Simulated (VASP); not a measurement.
Method: PBE GGA, VASP's PBE PAW potentials (set 64) (plane waves; VASP).

Input for VASP

### INCAR
```
SYSTEM = CdF2(110) slab
PREC = Normal
ENCUT = 450
EDIFF = 1E-6
NELM = 100
ALGO = Normal
LREAL = Auto
LASPH = .TRUE.
ISMEAR = 0
SIGMA = 0.05
GGA = PE
LMAXMIX = 4
LWAVE = .FALSE.
LCHARG = .FALSE.
NELMIN = 4
LDIPOL = .TRUE.
IDIPOL = 3
DIPOL = 0.5 0.5 0.5
LVHAR = .TRUE.
LORBIT = 11
```

**KPOINTS**
```
Automatic mesh
0
Gamma
5 4 1
0 0 0
```

### POSCAR
```
CdF2(110) slab
1.0
  3.8811511408   0.0000000000   0.0000000000
  0.0000000000   5.4887759338   0.0000000000
  0.0000000000   0.0000000000  30.7994891700
F Cd
16 8
Direct
  1.0000000000   0.2638485782   0.2780081739
  1.0000000000   0.7361514218   0.2780081739
  0.5000000000   0.2461766806   0.3433462807
  0.0000000000   0.2495286283   0.4051156307
  0.0000000000   0.7504713717   0.4051156307
  0.5000000000   0.7538233194   0.3433462807
  0.5000000000   0.2496506880   0.4687837572
  1.0000000000   0.2503493120   0.5312162428
  1.0000000000   0.7496506880   0.5312162428
  0.5000000000   0.7503493120   0.4687837572
  0.5000000000   0.2504713717   0.5948843693
  1.0000000000   0.2538233194   0.6566537193
  1.0000000000   0.7461766806   0.6566537193
  0.5000000000   0.7495286283   0.5948843693
  0.5000000000   0.2361514218   0.7219918261
  0.5000000000   0.7638485782   0.7219918261
  0.5000000000   0.5000000000   0.2844196177
  1.0000000000   0.0000000000   0.3392418844
  0.5000000000   0.5000000000   0.4067071639
  1.0000000000   0.0000000000   0.4679432213
  0.5000000000   0.5000000000   0.5320567787
  1.0000000000   0.0000000000   0.5932928361
  0.5000000000   0.5000000000   0.6607581156
  1.0000000000   0.0000000000   0.7155803823
```

POTCAR, in this order: F Cd (PBE.64 set). Program: vasp_std. Read from the step before: WAVECAR.

Output of the run:

### OSZICAR
```
       N       E                     dE             d eps       ncg     rms          rms(c)
DAV:   1    -0.859946058345E+02   -0.85995E+02   -0.67308E-05  2956   0.193E-01    0.159E-02
DAV:   2    -0.859946054442E+02    0.39032E-06   -0.40627E-05  2388   0.383E-02    0.591E-03
DAV:   3    -0.859946023724E+02    0.30718E-05   -0.41033E-07  1436   0.207E-02    0.395E-03
DAV:   4    -0.859945990728E+02    0.32996E-05   -0.33381E-06  2020   0.323E-02    0.173E-03
DAV:   5    -0.859945984282E+02    0.64458E-06   -0.42020E-06  2116   0.178E-02
   1 F= -.85994598E+02 E0= -.85994598E+02  d E =-.189306E-19
```

### OUTCAR
```
------------------------ aborting loop because EDIFF is reached ----------------------------------------
  FORCE on cell =-STRESS in cart. coord.  units (eV):
  Direction    XX          YY          ZZ          XY          YZ          ZX
  --------------------------------------------------------------------------------------
  Total      -11.6020592     -3.7577915     -4.8062720      0.0000000      0.0000000      0.0000000
  in kB      -28.3312730     -9.1762174    -11.7365204      0.0000000      0.0000000      0.0000000
  external PRESSURE =     -16.4146703 kB  Pullay stress =       0.0000000 kB
  volume of cell :      656.11
      direct lattice vectors                 reciprocal lattice vectors
     3.881151141  0.000000000  0.000000000     0.257655516  0.000000000  0.000000000
     0.000000000  5.488775934  0.000000000     0.000000000  0.182189984  0.000000000
     0.000000000  0.000000000 30.799489170     0.000000000  0.000000000  0.032468071
 POSITION                                       TOTAL-FORCE (eV/Angst)
 -----------------------------------------------------------------------------------
      0.00000      1.44821      8.56251        -0.000000     -0.006692      0.018765
      0.00000      4.04057      8.56251        -0.000000      0.006692      0.018765
      1.94058      1.35121     10.57489        -0.000000      0.014605      0.017698
      0.00000      1.36961     12.47735        -0.000000      0.010464     -0.012717
      0.00000      4.11917     12.47735        -0.000000     -0.010464     -0.012717
      1.94058      4.13757     10.57489        -0.000000     -0.014605      0.017698
      1.94058      1.37028     14.43830         0.000000      0.006494      0.001677
      0.00000      1.37411     16.36119        -0.000000     -0.006494     -0.001677
      0.00000      4.11466     16.36119        -0.000000      0.006494     -0.001677
      1.94058      4.11850     14.43830        -0.000000     -0.006494      0.001677
      1.94058      1.37478     18.32213        -0.000000     -0.010464      0.012717
      0.00000      1.39318     20.22460        -0.000000     -0.014605     -0.017698
      0.00000      4.09560     20.22460        -0.000000      0.014605     -0.017698
      1.94058      4.11399     18.32213        -0.000000      0.010464      0.012717
      1.94058      1.29618     22.23698        -0.000000      0.006692     -0.018765
      1.94058      4.19259     22.23698        -0.000000     -0.006692     -0.018765
      1.94058      2.74439      8.75998        -0.000000     -0.000000     -0.022287
      0.00000      0.00000     10.44848        -0.000000     -0.000000     -0.002118
      1.94058      2.74439     12.52637        -0.000000     -0.000000     -0.011983
      0.00000      0.00000     14.41241        -0.000000     -0.000000     -0.015599
      1.94058      2.74439     16.38708        -0.000000     -0.000000      0.015599
      0.00000      0.00000     18.27312        -0.000000     -0.000000      0.011983
      1.94058      2.74439     20.35101        -0.000000     -0.000000      0.002118
      0.00000      0.00000     22.03951        -0.000000     -0.000000      0.022287
 -----------------------------------------------------------------------------------
    total drift:                                0.000000      0.000000     -0.000000
  FREE ENERGIE OF THE ION-ELECTRON SYSTEM (eV)
  ---------------------------------------------------
  free  energy   TOTEN  =       -85.9945984282 eV

  energy  without entropy=      -85.9945984282  energy(sigma->0) =      -85.99459843

 total charge

# of ion       s       p       d       tot
------------------------------------------
    1        1.752   4.311   0.000   6.063
    2        1.752   4.311   0.000   6.063
    3        1.753   4.338   0.000   6.091
    4        1.753   4.331   0.000   6.084
    5        1.753   4.331   0.000   6.084
    6        1.753   4.338   0.000   6.091
    7        1.753   4.335   0.000   6.088
    8        1.753   4.335   0.000   6.088
    9        1.753   4.335   0.000   6.088
   10        1.753   4.335   0.000   6.088
   11        1.753   4.331   0.000   6.084
   12        1.753   4.338   0.000   6.091
   13        1.753   4.338   0.000   6.091
   14        1.753   4.331   0.000   6.084
   15        1.752   4.311   0.000   6.063
   16        1.752   4.311   0.000   6.063
   17        0.241   0.175   9.659  10.075
   18        0.221   0.171   9.675  10.066
   19        0.223   0.176   9.678  10.076
   20        0.222   0.176   9.678  10.076
   21        0.222   0.176   9.678  10.076
   22        0.223   0.176   9.678  10.076
   23        0.221   0.171   9.675  10.066
   24        0.241   0.175   9.659  10.075
--------------------------------------------------
tot         29.853  70.656  77.379 177.889
```
(Selected blocks of OUTCAR.)

At this cut-off the stress carries a Pulay error, which pulls relaxed volumes low.

The cell is a thin slab with vacuum, built from CdF2 (fluorite): (110) face.
